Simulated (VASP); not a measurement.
Here is the system:

```xyz
2
Lattice="0.0000 2.4400 2.4400 2.4400 0.0000 2.4400 2.4400 2.4400 0.0000" Properties=species:S:1:pos:R:3 pbc="T T T"
Y      0.1200     0.0500     0.0000
N      2.4400     2.4400     2.4400
```

Computed with PBE GGA, VASP's PBE PAW potentials (set 64) (plane waves; VASP 6.6.1). Run with 520 eV cut-off, 7×7×7 Γ-centred mesh, Gaussian smearing of 0.050 eV, potentials Y_sv N.

Problem. The ions, cell shape and volume are relaxed. What does this cell relax into?

Solution. 
```xyz
2
Lattice="-0.0001 2.4525 2.4524 2.4535 -0.0001 2.4524 2.4534 2.4524 0.0000" Properties=species:S:1:pos:R:3 pbc="T T T"
Y      0.0653     2.4811     2.4524
N      2.5087     2.4741     2.4524
```
Space group Fm-3m (225), at a tolerance of 0.03 Å.

Problem. How do energy and volume change from the first to the last step?

Solution. The energy (σ→0) changes by -9.1 meV/atom and the volume by +1.6 %, in 14 ionic steps.

The compound is YN in the rock salt structure. In the starting cell atoms are displaced from their ideal sites. This run relaxes it. Symmetry was kept, so distortions that lower it aren't found.
